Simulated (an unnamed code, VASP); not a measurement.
# B2H66C8N2O21F8 in two plane-wave programs

Aim: how closely do two programs agree when they are given the same cell, functional and k mesh? The cell is taken from a series of runs on this material, whose earlier steps may have relaxed, scaled, displaced or heated it; both programs get it as it stands.

Calculated with the unnamed code; plane waves, with VASP 6.6.1 beside it; PBE with D3(BJ).

## (1) The structure

The cell holds 214 atoms: 16 C, 4 N, 132 H, 4 B, 16 F and 42 O. Its edges and angles: a = 12.893 Å, b = 12.893 Å, c = 12.893 Å, α = 90.0°, β = 90.0°, γ = 90.0°.

## (2) VASP: single point, PBE with D3(BJ)

With cell and atoms fixed, the geometry can't cause a difference; cores, projectors, grids and the points listed under the comparison can.

Lines of VASP's logs that name or quote its potential files are left out.

The input, INCAR:

```
SYSTEM = B2H66C8N2O21F8
PREC = Accurate
ENCUT = 600
EDIFF = 1E-06
NELM = 120
ISMEAR = 0
SIGMA = 0.01
LREAL = Auto
ALGO = Normal
GGA = PE
IVDW = 12
NBANDS = 445
LORBIT = 11
LWAVE = .FALSE.
LCHARG = .FALSE.
ISIF = 2
LASPH = .TRUE.
GGA_COMPAT = .FALSE.
EFERMI = MIDGAP
```

The input, POSCAR:

```
B2H66C8N2O21F8
1.0
   12.8931900000      0.0000000000      0.0000000000
    0.0000000000     12.8931900000      0.0000000000
    0.0000000000      0.0000000000     12.8931900000
C N H B F O
16 4 132 4 16 42
Direct
    0.4657100000      0.3812300000      0.7360700000
    0.5143600000      0.2362700000      0.6273500000
    0.3759800000      0.3475900000      0.5694500000
    0.5584600000      0.4024200000      0.5667800000
    0.0905600000      0.8446100000      0.5846800000
    0.9666600000      0.7206100000      0.4984000000
    0.9453200000      0.7811100000      0.6778200000
    0.9072000000      0.8930500000      0.5340600000
    0.5911800000      0.8517500000      0.1193400000
    0.5435100000      0.7380100000      0.9764400000
    0.4504700000      0.7176700000      0.1322900000
    0.4186300000      0.8689000000      0.0177700000
    0.0342400000      0.2295000000      0.0303900000
    0.9736100000      0.2401400000      0.2103100000
    0.9970100000      0.4021000000      0.1004800000
    0.8531500000      0.2777700000      0.0666200000
    0.4763900000      0.3422200000      0.6259300000
    0.9767000000      0.8088500000      0.5709800000
    0.5011600000      0.7987200000      0.0627500000
    0.9619700000      0.2877200000      0.1011100000
    0.5337300000      0.3620400000      0.7783500000
    0.4007400000      0.3350700000      0.7634400000
    0.4483600000      0.4640200000      0.7379700000
    0.4633100000      0.1951200000      0.6810600000
    0.5067500000      0.2043000000      0.5512100000
    0.5973300000      0.2366000000      0.6462600000
    0.3281200000      0.2816700000      0.5979300000
    0.3397700000      0.4213000000      0.5841300000
    0.3981500000      0.3312200000      0.4856600000
    0.5341600000      0.4864300000      0.5630600000
[... 178 atom lines left out ...]
    0.5839100000      0.1222700000      0.2155400000
    0.8174800000      0.3125300000      0.6674200000
    0.3434900000      0.8459200000      0.3715600000
    0.2221000000      0.5871400000      0.6074300000
    0.7447700000      0.0349900000      0.9539600000
    0.9272800000      0.9633200000      0.0101700000
```

The input, KPOINTS:

```
Automatic mesh
0
Gamma
1 1 1
0 0 0
```

The projector-augmented-wave data sets are C, N, H, B, F and O (PBE family, release 64).

Started as:

```sh
export OMP_NUM_THREADS=3
mpirun -np 1 vasp_gam
```

Numbers of over 12 decimals in the logs are rounded to 6 here.

What it wrote:

```text
[banner, memory and clock lines left out]
running    1 mpi-ranks, on    1 nodes
[...]
Offloading initialized ...    1 GPUs detected
[...]
LDA part: xc-table for (Slater+PW92), standard interpolation
 POSCAR, INCAR and KPOINTS ok, starting setup
[...]
entering main loop
       N       E                     dE             d eps       ncg     rms          rms(c)
DAV:   1     0.515484965808E+04    0.51548E+04   -0.34692E+05   914   0.140E+03
DAV:   2    -0.597890481711E+03   -0.57527E+04   -0.54598E+04  1103   0.326E+02
DAV:   3    -0.116612554050E+04   -0.56824E+03   -0.56374E+03  1100   0.105E+02
DAV:   4    -0.117690036668E+04   -0.10775E+02   -0.10739E+02  1092   0.161E+01
[...]
DAV:  18    -0.108059873757E+04    0.97577E-05   -0.53646E-05  1076   0.199E-02    0.781E-03
DAV:  19    -0.108059873492E+04    0.26544E-05   -0.96330E-06  1092   0.811E-03    0.471E-03
DAV:  20    -0.108059873417E+04    0.74883E-06   -0.25666E-06   924   0.368E-03
   1 F= -.10887486E+04 E0= -.10887486E+04  d E =0.000000E+00
```

Hardware: 1 × NVIDIA H100 80GB HBM3 (shared with other runs) with 1 MPI rank × 3 threads of AMD EPYC 7R13 (Zen 3), shared host.

Parts of OUTCAR (step 2):

```text
  FREE ENERGIE OF THE ION-ELECTRON SYSTEM (eV)
  ---------------------------------------------------
  free  energy   TOTEN  =     -1088.7486400714 eV

  energy  without entropy=    -1088.7486400714  energy(sigma->0) =    -1088.74864007
```

The run ends at a pressure of -1.04 GPa, with forces up to 3.5 eV/Å.

(Part 1 of 2 ends here.)

[Lines on the potential files, build, host, timing and source positions are cut from VASP's logs without a mark.]

[Logs are printed without paths, hosts, clocks, repeated set-up lines and the standing remarks that a program may print on its own settings, such as how far it seeks lower states.]

[Hosts, paths, dates, database ids (printed as entryN), source tags and the programs' standing remarks are cut or masked in the printed files.]

[VASP runs that did not converge can be left out without a line of their own.]
